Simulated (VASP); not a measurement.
The system is Mg3C.

```xyz
4
Lattice="4.1610 0.0000 0.0000 -2.0805 3.6035 0.0000 0.0000 0.0000 4.3915" Properties=species:S:1:pos:R:3 pbc="T T T"
Mg    0.0000    0.0000    2.1957
Mg    0.0000    2.4023    0.0000
Mg    2.0805    1.2012    0.0000
C     0.0000    0.0000    0.0000
```

The cell was built by a generator and needn't be a form met in nature.

The cell isn't the ideal one: species swapped into the Li3N type (P6/mmm, No. 191).

- Program: VASP 6.6.1
- Task: relaxation of cell and atoms
- Functional: PBE
- Potentials or basis: VASP PAW PBE potentials, release 64 (Mg, C)
- Cutoff: 600 eV
- k mesh: 6 × 6 × 4
- Occupations: gaussian, width 0.1 eV
- Spin: no spin polarisation

At the start: pressure 4.7 GPa; volume 16.46 Å³/atom.

How do energy, volume and symmetry change on relaxing?

Over 6 steps the energy falls by 37.8 meV/atom and the volume is 18.08 Å³/atom (+9.9 %); space group P6/mmm (No. 191, to 0.05 Å).

The path:
| step | energy change (eV) | largest force (eV/Å) | pressure (GPa) | volume (Å³) |
| --- | --- | --- | --- | --- |
| 1 | 0.0000 | 0.0000 | 4.75 | 65.85 |
| 2 | -0.1169 | 0.0000 | 0.69 | 70.59 |
| 3 | -0.1293 | 0.0000 | -1.24 | 73.60 |
| 4 | -0.1300 | 0.0000 | -0.92 | 73.06 |
| 5 | -0.1486 | 0.0000 | -0.31 | 72.57 |
| 6 | -0.1511 | 0.0000 | 0.03 | 72.34 |

Final structure:
```
CELL_PARAMETERS angstrom
4.40785 0.00000 0.00000
-2.20393 3.81731 0.00000
0.00000 0.00000 4.29915
ATOMIC_POSITIONS crystal
Mg 0.00000 0.00000 0.50000
Mg 0.33333 0.66667 0.00000
Mg 0.66667 0.33333 0.00000
C 0.00000 0.00000 0.00000
```

The PBE cell relaxation behind this (4 atoms in its input) took 36 s (wall time) on one MPI rank of Intel Xeon 6975P-C (Granite Rapids). Launch command: `mpirun -np 1 vasp_std > vasp.out`. The host was shared with other jobs.
